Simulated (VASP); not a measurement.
# PtF2 (Fm-3m) in VASP: further runs, part 2 of 2

VASP 6.6.1. The steps go on from the part before.

## (3) Single point, LDA+U, non-collinear spin, random start, spin-orbit coupling

Input file INCAR:

```
SYSTEM = PtF2
PREC = Accurate
ENCUT = 520
EDIFF = 1E-6
ISMEAR = 0
SIGMA = 0.05
LREAL = .False.
LASPH = .True.
NELM = 80
ALGO = Normal
ISIF = 2
LWAVE = .False.
LCHARG = .True.
MAGMOM = -0.353 -0.167 -0.343 0 0 0 0 0 0
LORBIT = 11
LSORBIT = .True.
GGA_COMPAT = .False.
LORBMOM = .True.
LMAXMIX = 4
LDAU = .True.
LDAUTYPE = 2
LDAUL = 2 -1
LDAUU = 7 0
LDAUJ = 0 0
LDAUPRINT = 1
GGA = CA
LVHAR = .True.
```

Input file KPOINTS:

```
Automatic mesh
0
Gamma
  6 6 6
  0 0 0
```

Input file POSCAR:

```
PtF2
1.0
    0.0000000000      2.5525506100      2.5525506100
    2.5525506100      0.0000000000      2.5525506100
    2.5525506100      2.5525506100      0.0000000000
Pt F
1 2
Direct
    0.0000000000      0.0000000000      0.0000000000
    0.2500000000      0.2500000000      0.2500000000
    0.7500000000      0.7500000000      0.7500000000
```

Potentials or basis: VASP PAW LDA potentials, release 64 (Pt, F).

Launch:

```bash
$ cat potpaw_LDA.64/Pt/POTCAR potpaw_LDA.64/F/POTCAR > POTCAR
$ mpirun -np 1 vasp_ncl > vasp.out
```

Wall time 16 min (1 thread of AMD EPYC 7R13 (Zen 3), shared host); peak memory 0.3 GiB.

It converged, with:

```
Free energy                                           : -11.4406 eV
Pressure                                              : 18.4 GPa
Net moment                                            : 1.47 μB per cell
Valence electrons inside the program's atomic spheres : Pt 9.14; F 6.06
```

Stress tensor (GPa, compression positive):
```
18.19 -1.58 -3.43
-1.58 18.79 -1.54
-3.43 -1.54 18.23
```

Moments on the atoms (μB; x, y, z):
```
Pt  -0.92 -0.46 -0.90
F   -0.06 -0.03 -0.05
F   -0.06 -0.03 -0.05
```

The state reached can hang on the start; a lower one may exist.

## (4) Single point, PBE+U, collinear spin, ferromagnetic start

Input file INCAR:

```
ALGO = Normal ; EDIFF = 1E-6
ENCUT = 520 ; GGA = PE
ISIF = 2 ; ISMEAR = 0
ISPIN = 2 ; LASPH = T
LCHARG = F ; LDAU = T
LDAUJ = 0 0 ; LDAUL = 2 -1
LDAUPRINT = 1 ; LDAUTYPE = 2
LDAUU = 3 0 ; LMAXMIX = 4
LORBIT = 11 ; LREAL = F
LWAVE = F ; MAGMOM = 0.5 0 0
NBANDS = 23 ; NELM = 80
PREC = Accurate ; SIGMA = 0.05
```

Input file KPOINTS:

```
k-points
0
Gamma
  6 6 6
```

POSCAR is that of step 3.

Potentials or basis: VASP PAW PBE potentials, release 64 (Pt, F).

Launch:

```bash
$ cat potpaw_PBE.64/Pt/POTCAR potpaw_PBE.64/F/POTCAR > POTCAR
$ mpirun -np 1 vasp_std > vasp.out
```

Wall time 26 s (1 thread of AMD EPYC 7R43 (Zen 3), shared host); peak memory 0.14 GiB.

The run converged. Its results:

| Item | Value |
| --- | --- |
| Free energy | -8.6300 eV |
| Pressure | 35.8 GPa |
| Band gap on the k mesh | none (metal or under the smearing width) |
| Net moment | 2.01 μB per cell |
| Site moments | Pt +1.59; F +0.22 μB |
| Valence electrons inside the program's atomic spheres | Pt 8.97; F 6.07 |

Levels at points of the mesh, in eV from the Fermi level:
Spin up:
```tsv
k point	band 9	band 10	band 11	band 12	band 13	band 14	band 15	band 16	band 17	band 18
(0.00, 0.00, 0.00)	-4.07	-4.07	-0.76	-0.76	-0.76	-0.06	11.09	11.09	11.09	16.08
(0.50, 0.00, 0.00)	-3.90	-3.90	-3.68	-1.14	-1.14	4.74	6.26	13.91	13.91	17.31
(0.50, 0.50, 0.00)	-3.79	-3.58	-3.57	-1.89	-1.89	5.85	7.95	10.05	12.96	12.96
```
Spin down:
```csv
k point,band 9,band 10,band 11,band 12,band 13,band 14
"(0.00, 0.00, 0.00)",-3.43,-3.43,0.32,1.50,1.50,1.50
"(0.50, 0.00, 0.00)",-2.99,-2.99,-0.87,0.95,0.95,5.32
"(0.50, 0.50, 0.00)",-2.96,-2.91,-1.02,0.35,0.35,6.47
```

Eigenvalues of the final occupation matrices:
```
    site  spin  trace               eigenvalues
site 1 d     1   4.93  0.95 0.95 1.01 1.01 1.01
site 1 d     2   3.35  0.49 0.49 0.49 0.94 0.94
```

Caveat: the pressure on the cell as given is tens of GPa. Spin-orbit coupling is left out, which matters for the levels of Pt.

## (5) Single point, PBE+U, collinear spin, ferromagnetic start

Input file INCAR:

```
SYSTEM = PtF2
PREC = Accurate
ENCUT = 520
EDIFF = 1E-6
ISMEAR = 0
SIGMA = 0.05
LREAL = .False.
LASPH = .True.
NELM = 60
ALGO = Normal
ISIF = 2
LWAVE = .False.
LCHARG = .True.
ISPIN = 2
MAGMOM = 0.5 0 0
LORBIT = 11
LMAXMIX = 4
LDAU = .True.
LDAUTYPE = 2
LDAUL = 2 -1
LDAUU = 3 0
LDAUJ = 0 0
LDAUPRINT = 1
GGA = PE
LELF = .True.
LVHAR = .True.
NBANDS = 23
```

Input file KPOINTS:

```
Automatic mesh
0
Gamma
  6 6 6
  0 0 0
```

POSCAR is that of step 4.

Potentials or basis: VASP PAW PBE potentials, release 64 (Pt, F).

Launch:

```bash
$ cat potpaw_PBE.64/Pt/POTCAR potpaw_PBE.64/F/POTCAR > POTCAR
$ mpirun -np 1 vasp_std > vasp.out
```

OUTCAR:

```text
SYSTEM = PtF2
   PREC = Accurate
   ENCUT = 520
   EDIFF = 1E-6
   ISMEAR = 0
   LREAL = .False.
   LASPH = .True.
   NELM = 60
   ISIF = 2
   ISPIN = 2
   LORBIT = 11
   GGA = PE

 ion  position               nearest neighbor table
   1  0.000  0.000  0.000-   3 2.21   3 2.21   3 2.21   2 2.21   3 2.21   2 2.21   2 2.21   2 2.21

   2  0.250  0.250  0.250-   1 2.21   1 2.21   1 2.21   1 2.21
   3  0.750  0.750  0.750-   1 2.21   1 2.21   1 2.21   1 2.21

  LATTYP: Found a face centered cubic cell.
 ALAT       =     5.1051012200

  Lattice vectors:

 A1 = (   0.0000000000,   2.5525506100,   2.5525506100)
[... 1078 lines left out ...]
  energy-cutoff  :      520.00
  volume of cell :       33.26
      direct lattice vectors                 reciprocal lattice vectors
     0.000000000  2.552550610  2.552550610    -0.195882502  0.195882502  0.195882502
     2.552550610  0.000000000  2.552550610     0.195882502 -0.195882502  0.195882502
     2.552550610  2.552550610  0.000000000     0.195882502  0.195882502 -0.195882502

 POSITION                                       TOTAL-FORCE (eV/Angst)
 -----------------------------------------------------------------------------------
      0.00000      0.00000      0.00000        -0.000000      0.000000     -0.000000
      1.27628      1.27628      1.27628        -0.000000     -0.000000     -0.000000
      3.82883      3.82883      3.82883         0.000000      0.000000      0.000000
 -----------------------------------------------------------------------------------
    total drift:                                0.000000      0.000000      0.000000

  FREE ENERGIE OF THE ION-ELECTRON SYSTEM (eV)
  ---------------------------------------------------
  free  energy   TOTEN  =        -8.6299670117 eV

  energy  without entropy=       -8.6288172345  energy(sigma->0) =       -8.62939212

 total charge

# of ion       s       p       d       tot
------------------------------------------
    1        0.368   0.375   8.226   8.968
    2        1.758   4.311   0.000   6.069
    3        1.758   4.311   0.000   6.069
--------------------------------------------------
tot          3.883   8.997   8.226  21.106

 magnetization (x)

# of ion       s       p       d       tot
------------------------------------------
    1        0.005   0.004   1.577   1.586
    2        0.004   0.214   0.000   0.218
    3        0.004   0.214   0.000   0.218
--------------------------------------------------
tot          0.012   0.433   1.577   2.022
```

Run time: 29 s. Hardware: 1 thread of AMD EPYC 7R43 (Zen 3), shared host; peak memory 0.14 GiB.

Results:

* Free energy: -8.6300 eV
* Pressure: 35.8 GPa
* Band gap on the k mesh: none (metal or under the smearing width)
* Net moment: 2.01 μB per cell
* Site moments: Pt +1.59; F +0.22 μB
* Valence electrons inside the program's atomic spheres: Pt 8.97; F 6.07

Eigenvalues of the final occupation matrices:
```
    site  spin  trace               eigenvalues
site 1 d     1   4.93  0.95 0.95 1.01 1.01 1.01
site 1 d     2   3.35  0.49 0.49 0.49 0.94 0.94
```

Caveat: the pressure on the cell as given is tens of GPa.

## (6) Single point, PBE+U, collinear spin, ferromagnetic start

Input file INCAR:

```
SYSTEM = PtF2
PREC = Accurate
ENCUT = 520
EDIFF = 1E-6
ISMEAR = 0
SIGMA = 0.05
LREAL = .FALSE.
LASPH = .TRUE.
NELM = 100
ALGO = Fast
ISIF = 2
LWAVE = .FALSE.
LCHARG = .TRUE.
ISPIN = 2
MAGMOM = 0.5 0 0
LORBIT = 11
LMAXMIX = 4
LDAU = .TRUE.
LDAUTYPE = 2
LDAUL = 2 -1
LDAUU = 3 0
LDAUJ = 0 0
LDAUPRINT = 1
GGA = PE
LELF = .TRUE.
LVHAR = .TRUE.
NBANDS = 23
```

Input file KPOINTS:

```
Automatic mesh
0
G
  6 6 6
  0 0 0
```

POSCAR is that of step 5.

Potentials or basis: VASP PAW PBE potentials, release 64 (Pt, F).

Launch:

```bash
$ cat potpaw_PBE.64/Pt/POTCAR potpaw_PBE.64/F/POTCAR > POTCAR
$ mpirun -np 1 vasp_std > vasp.out
```

Run time: 26 s. Hardware: 1 thread of AMD EPYC 7R43 (Zen 3), shared host; peak memory 0.14 GiB.

It converged, with:

```
Free energy                                           : -8.6300 eV
Pressure                                              : 35.9 GPa
Band gap on the k mesh                                : none (metal or under the smearing width)
Net moment                                            : 2.01 μB per cell
Site moments                                          : Pt +1.59; F +0.22 μB
Valence electrons inside the program's atomic spheres : Pt 8.97; F 6.07
```

Levels at points of the mesh, in eV from the Fermi level:
Spin up:
```csv
k point,band 11,band 12,band 13,band 14,band 15,band 16
"(0.00, 0.00, 0.00)",-0.76,-0.76,-0.76,-0.06,11.09,11.09
"(0.50, 0.00, 0.00)",-3.68,-1.14,-1.14,4.74,6.26,13.91
"(0.50, 0.50, 0.00)",-3.57,-1.89,-1.89,5.85,7.95,10.05
```
Spin down:
```tsv
k point	band 7	band 8	band 9	band 10	band 11	band 12	band 13	band 14	band 15	band 16
(0.00, 0.00, 0.00)	-5.22	-5.22	-3.43	-3.43	0.32	1.50	1.50	1.50	11.26	11.26
(0.50, 0.00, 0.00)	-6.20	-6.20	-2.99	-2.99	-0.87	0.95	0.95	5.32	6.43	14.23
(0.50, 0.50, 0.00)	-5.91	-4.74	-2.96	-2.91	-1.02	0.35	0.35	6.47	8.18	10.22
```

Eigenvalues of the final occupation matrices:
```csv
site,spin,trace,eigenvalues
site 1 d,1,4.93,0.95 0.95 1.01 1.01 1.01
site 1 d,2,3.35,0.49 0.49 0.49 0.94 0.94
```

Caveat: the pressure on the cell as given is tens of GPa. The state reached can hang on the start; a lower one may exist.

## (7) The runs side by side

| level | potentials or basis | spin | U | fixed moment (μB) | further INCAR settings | pressure (GPa) | moment (μB) |
| --- | --- | --- | --- | --- | --- | --- | --- |
| LDA+U | VASP PAW LDA potentials, release 64 (Pt, F) | collinear, ferromagnetic start | Pt d U = 7 eV | 2 | ALGO = Fast; EDIFF = 1e-06; NBANDS = 23 | 12.8 | 2.00 |
| LDA+U | VASP PAW LDA potentials, release 64 (Pt, F) | non-collinear, random start, SOC | Pt d U = 7 eV | - | ALGO = Normal; EDIFF = 1e-06 | 18.4 | 1.47 |
| PBE+U | VASP PAW PBE potentials, release 64 (Pt, F) | collinear, ferromagnetic start | Pt d U = 3 eV | - | ALGO = Fast; EDIFF = 1e-06; NBANDS = 23 | 35.9 | 2.01 |

Alike in all rows: task single point; cell as given; k mesh 6 × 6 × 6; cutoff (eV) 520; smearing gaussian 0.05 eV.

Caveats: the moment is held away from its start (some runs); the total moment is fixed, so each spin has its own Fermi level (some runs); the pressure on the cell as given is tens of GPa (some runs).

Absolute energies hang on the potentials; compare differences alone.
